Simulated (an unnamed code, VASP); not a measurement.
# Al (Al(100), strained): VASP beside the unnamed code

Aim: how closely do two programs agree when they are given the same cell, functional and k mesh?

Program: the unnamed code. Level of theory: plane waves, with VASP 6.6.1 beside it; band structure at PBE. Results are calculated unless marked as measured.

## (1) Starting point

The cell holds 8 atoms: 8 Al. Its edges and angles: a = 3.988 Å, b = 3.988 Å, c = 24.150 Å, α = 90.0°, β = 90.0°, γ = 90.0°. Vacuum lies along c.

## (2) VASP: band structure, PBE

The same path points are solved in both programs, so levels can be compared one by one.

Lines of VASP's logs that name or quote its potential files are left out.

INCAR

```
SYSTEM = Al
PREC = Normal
ENCUT = 300
EDIFF = 1E-06
NELM = 120
ISMEAR = -1
SIGMA = 0.1
LREAL = .FALSE.
ALGO = Fast
GGA = PE
NBANDS = 32
LORBIT = 11
LWAVE = .FALSE.
LCHARG = .TRUE.
IDIPOL = 3
LDIPOL = .TRUE.
DIPOL = 0.5 0.5 0.5
LVHAR = .TRUE.
LVACPOTAV = .TRUE.
LELF = .TRUE.
NEDOS = 1500
```

POSCAR

```
Al
1.0
    3.9880822500      0.0000000000      0.0000000000
    0.0000000000      3.9880822500      0.0000000000
    0.0000000000      0.0000000000     24.1503384518
Al
8
Direct
    0.0000000000      0.5000000000      0.3723817236
    0.5000000000      0.0000000000      0.3723817236
    0.0000000000      0.0000000000      0.4578931470
    0.5000000000      0.5000000000      0.4578931470
    0.0000000000      0.5000000000      0.5421068530
    0.5000000000      0.0000000000      0.5421068530
    0.0000000000      0.0000000000      0.6276182764
    0.5000000000      0.5000000000      0.6276182764
```

KPOINTS

```
Automatic mesh
0
Gamma
8 8 1
0 0 0
```

KPOINTS_OPT

```
Line mode
14
Line-mode
Reciprocal
  0.50000000   0.50000000   0.00000000 M
  0.00000000   0.00000000   0.00000000 GAMMA

  0.00000000   0.00000000   0.00000000 GAMMA
  0.00000000   0.50000000   0.00000000 X

  0.00000000   0.50000000   0.00000000 X
  0.50000000   0.50000000   0.00000000 M
```

The projector-augmented-wave data sets are Al (PBE family, release 64).

The run is started by

```
$ mpirun -np 4 vasp_std
```

Numbers of over 12 decimals in the logs are rounded to 6 here.

The program printed:

```text
[banner, memory and clock lines left out]
running    4 mpi-ranks, on    1 nodes
 distrk:  each k-point on    4 cores,    1 groups
 distr:  one band on    1 cores,    4 groups

 POSCAR found type information on POSCAR Al
 POSCAR found :  1 types and       8 ions
 LDA part: xc-table for (Slater+PW92), standard interpolation
 POSCAR, INCAR and KPOINTS ok, starting setup
 FFT: planning ... GRIDC
 FFT: planning ... GRID_SOFT
 FFT: planning ... GRID
 WAVECAR not read
 entering main loop
       N       E                     dE             d eps       ncg     rms          rms(c)
DAV:   1     0.360318060270E+02    0.36032E+02   -0.52861E+03   960   0.345E+02
DAV:   2    -0.265504865648E+02   -0.62582E+02   -0.59513E+02  1288   0.817E+01
DAV:   3    -0.293108964899E+02   -0.27604E+01   -0.27039E+01  1216   0.159E+01
DAV:   4    -0.294320031641E+02   -0.12111E+00   -0.12106E+00  1496   0.388E+00
DAV:   5    -0.294344407989E+02   -0.24376E-02   -0.24375E-02  1416   0.482E-01    0.419E+00
RMM:   6    -0.283555129771E+02    0.10789E+01   -0.15059E-01  1071   0.744E-01    0.228E+00
RMM:   7    -0.282195251497E+02    0.13599E+00   -0.10922E-01  1127   0.694E-01    0.114E+00
RMM:   8    -0.281687726052E+02    0.50753E-01   -0.57915E-02  1206   0.576E-01    0.308E-01
RMM:   9    -0.281642811442E+02    0.44915E-02   -0.71842E-03  1216   0.274E-01    0.117E-01
RMM:  10    -0.281623027788E+02    0.19784E-02   -0.28825E-03  1255   0.166E-01    0.744E-02
RMM:  11    -0.281628452033E+02   -0.54242E-03   -0.13988E-03  1277   0.110E-01    0.304E-02
RMM:  12    -0.281641566165E+02   -0.13114E-02   -0.50716E-04  1274   0.672E-02    0.152E-02
RMM:  13    -0.281646030981E+02   -0.44648E-03   -0.13752E-04  1351   0.381E-02    0.274E-02
RMM:  14    -0.281648106327E+02   -0.20753E-03   -0.34812E-05  1278   0.189E-02    0.196E-02
RMM:  15    -0.281650002508E+02   -0.18962E-03   -0.19049E-05  1262   0.125E-02    0.118E-02
RMM:  16    -0.281650928193E+02   -0.92569E-04   -0.79462E-06  1251   0.807E-03    0.533E-03
RMM:  17    -0.281650887764E+02    0.40429E-05   -0.29509E-06  1112   0.495E-03    0.311E-03
RMM:  18    -0.281651123975E+02   -0.23621E-04   -0.14529E-06  1040   0.333E-03    0.973E-04
RMM:  19    -0.281651354069E+02   -0.23009E-04   -0.14346E-06  1046   0.272E-03    0.146E-03
RMM:  20    -0.281651443322E+02   -0.89254E-05   -0.49963E-07  1021   0.184E-03    0.499E-04
RMM:  21    -0.281651465768E+02   -0.22445E-05   -0.10652E-07   876   0.130E-03    0.243E-04
RMM:  22    -0.281651467842E+02   -0.20743E-06   -0.37404E-08   709   0.967E-04
|                                                                             |
|           W    W    AA    RRRRR   N    N  II  N    N   GGGG   !!!           |
|           W    W   A  A   R    R  NN   N  II  NN   N  G    G  !!!           |
|           W    W  A    A  R    R  N N  N  II  N N  N  G       !!!           |
|           W WW W  AAAAAA  RRRRR   N  N N  II  N  N N  G  GGG   !            |
|           WW  WW  A    A  R   R   N   NN  II  N   NN  G    G                |
|           W    W  A    A  R    R  N    N  II  N    N   GGGG   !!!           |
|                                                                             |
|     Did not find any points to average over, which means that no vacuum     |
|     field-free region was found. Please increase the size of  your cell     |
|     in the dimension of the dipole correction to obtain accurate            |
|     workfunction values.                                                    |
|                                                                             |

   1 F= -.28165147E+02 E0= -.28111298E+02  d E =-.107697E+00
 Start KPOINTS_OPT (optional k-point list driver)
k-point batch [1-15\42]
       N       E                     dE             ncg
DAV:   1    -0.527068001695E+03   -0.51016E+04      960
DAV:   2    -0.141325852024E+04   -0.88619E+03     1256
DAV:   3    -0.145302788156E+04   -0.39769E+02     1224
DAV:   4    -0.145434516393E+04   -0.13173E+01     1392
DAV:   5    -0.145438319258E+04   -0.38029E-01     1352
DAV:   6    -0.145438536510E+04   -0.21725E-02     1504
DAV:   7    -0.145438542021E+04   -0.55116E-04     1328
DAV:   8    -0.145438542312E+04   -0.29034E-05     1008
DAV:   9    -0.145438542327E+04   -0.15541E-06      800
[...]
k-point batch [31-42\42]
       N       E                     dE             ncg
DAV:   1     0.785750638323E+03   -0.71428E+04      768
DAV:   2     0.116024176154E+03   -0.66973E+03     1032
DAV:   3     0.891010275979E+02   -0.26923E+02     1024
DAV:   4     0.880190676862E+02   -0.10820E+01     1144
DAV:   5     0.879955878323E+02   -0.23480E-01     1088
DAV:   6     0.879939798963E+02   -0.16079E-02     1224
DAV:   7     0.879939461573E+02   -0.33739E-04     1072
DAV:   8     0.879939442611E+02   -0.18962E-05      824
DAV:   9     0.879939441530E+02   -0.10808E-06      608
```

Parts of OUTCAR (step 2):

```text
ion  position               nearest neighbor table
   1  0.000  0.500  0.372-   2 2.82   2 2.82   2 2.82   2 2.82   3 2.87   4 2.87   4 2.87   3 2.87

  LATTYP: Found a simple tetragonal cell.
 ALAT       =     3.9880822500
 C/A-ratio  =     6.0556269750

 Subroutine GETGRP returns: Found 16 space group operations
 (whereof  8 operations were pure point group operations)

The static configuration has the point symmetry C_4v.
 The point group associated with its full space group is D_4h.

 Found     15 irreducible k-points:

   k-points           NKPTS =     15   k-points in BZ     NKDIM =     15   number of bands    NBANDS=     32

   dimension x,y,z NGX =    18 NGY =   18 NGZ =  108
   dimension x,y,z NGXF=    36 NGYF=   36 NGZF=  216

   ENCUT  =  300.0 eV  22.05 Ry    4.70 a.u.   5.63  5.63 34.11*2*pi/ulx,y,z

   NELECT =      24.0000    total number of electrons

 k-points in reciprocal lattice and weights: Automatic mesh
   0.00000000  0.00000000  0.00000000       0.016
   0.12500000  0.00000000  0.00000000       0.062
   0.25000000  0.00000000  0.00000000       0.062
   0.37500000  0.00000000  0.00000000       0.062
   0.50000000  0.00000000  0.00000000       0.031
   0.12500000  0.12500000  0.00000000       0.062
   0.25000000  0.12500000  0.00000000       0.125
   0.37500000  0.12500000  0.00000000       0.125
   0.50000000  0.12500000  0.00000000       0.062
[...]
0.50000000  0.37500000  0.00000000       0.062
   0.50000000  0.50000000  0.00000000       0.016

 dipolmoment           0.000000      0.000000      0.000000 electrons x Angstroem

 average (electrostatic) potential at core
       1 -80.5969       2 -80.5969       3 -80.5592       4 -80.5592       5 -80.5592
       6 -80.5592       7 -80.5969       8 -80.5969

 E-fermi :  -0.0283

 k-point     1 :       0.0000    0.0000    0.0000
  band No.  band energies     occupation
    ...
      7      -2.1622      2.00000
      8      -1.0775      1.99994
      9      -1.0775      1.99994
     10      -0.9208      1.99973
     11      -0.9208      1.99973
     12       0.5001      0.01010
     13       0.5001      0.01010
     14       0.8397      0.00034
     15       0.8397      0.00034
     16       1.2473      0.00001
    ...

 k-point     2 :       0.1250    0.0000    0.0000
  band No.  band energies     occupation
    ...
      7      -2.2146      2.00000
      8      -2.0270      2.00000
      9      -0.9446      1.99979
     10      -0.7539      1.99859
     11      -0.5407      1.98817
     12       0.5327      0.00729
     13       0.9302      0.00014
     14       0.9723      0.00009
     15       1.3803      0.00000
     16       1.9982      0.00000
    ...

 k-point     3 :       0.2500    0.0000    0.0000
  band No.  band energies     occupation
    ...
      7      -2.2535      2.00000
      8      -1.8161      2.00000
      9      -1.6219      2.00000
     10      -0.5457      1.98874
     11      -0.3662      1.93410
     12       0.5156      0.00865
     13       1.0196      0.00006
     14       1.3701      0.00000
     15       1.7637      0.00000
     16       2.4510      0.00000
    ...

  Total       -1.6089721     -1.6089721      0.1331203      0.0000000      0.0000000      0.0000000
  in kB       -6.7113157     -6.7113157      0.5552691      0.0000000      0.0000000      0.0000000
  external PRESSURE =      -4.2891208 kB  Pullay stress =       0.0000000 kB

  energy-cutoff  :      300.00
  volume of cell :      384.11
      direct lattice vectors                 reciprocal lattice vectors
     3.988082250  0.000000000  0.000000000     0.250747085  0.000000000  0.000000000
     0.000000000  3.988082250  0.000000000     0.000000000  0.250747085  0.000000000
     0.000000000  0.000000000 24.150338452     0.000000000  0.000000000  0.041407287

 POSITION                                       TOTAL-FORCE (eV/Angst)
 -----------------------------------------------------------------------------------
      0.00000      1.99404      8.99314         0.000000     -0.000000     -0.016330
      1.99404      0.00000      8.99314        -0.000000     -0.000000     -0.016330
      0.00000      0.00000     11.05827         0.000000      0.000000     -0.010612
      1.99404      1.99404     11.05827        -0.000000      0.000000     -0.010612
      0.00000      1.99404     13.09206         0.000000      0.000000      0.010612
      1.99404      0.00000     13.09206        -0.000000     -0.000000      0.010612
      0.00000      0.00000     15.15719         0.000000      0.000000      0.016330
      1.99404      1.99404     15.15719         0.000000      0.000000      0.016330
 -----------------------------------------------------------------------------------
    total drift:                               -0.000000     -0.000000      0.000000

  FREE ENERGIE OF THE ION-ELECTRON SYSTEM (eV)
  ---------------------------------------------------
  free  energy   TOTEN  =       -28.1651467842 eV

  energy  without entropy=      -28.0574496294  energy(sigma->0) =      -28.11129821

 vacuum level on the upper side and lower side of the slab         4.240         4.240

 total charge
# of ion       s       p       d       tot
------------------------------------------
    1        0.468   0.303   0.000   0.771
    2        0.468   0.303   0.000   0.771
    3        0.429   0.349   0.000   0.778
    4        0.429   0.349   0.000   0.778
    5        0.429   0.349   0.000   0.778
    6        0.429   0.349   0.000   0.778
    7        0.468   0.303   0.000   0.771
    8        0.468   0.303   0.000   0.771
--------------------------------------------------
tot          3.588   2.607   0.000   6.195

[... 3 further parts left out ...]
```

[end of part 1 of 2]

[Lines on the potential files, build, host, timing and source positions are cut from VASP's logs without a mark.]

[Logs are printed without paths, hosts, clocks, repeated set-up lines and the standing remarks that a program may print on its own settings, such as how far it seeks lower states.]

[Hosts, paths, dates, database ids (printed as entryN), source tags and the programs' standing remarks are cut or masked in the printed files.]
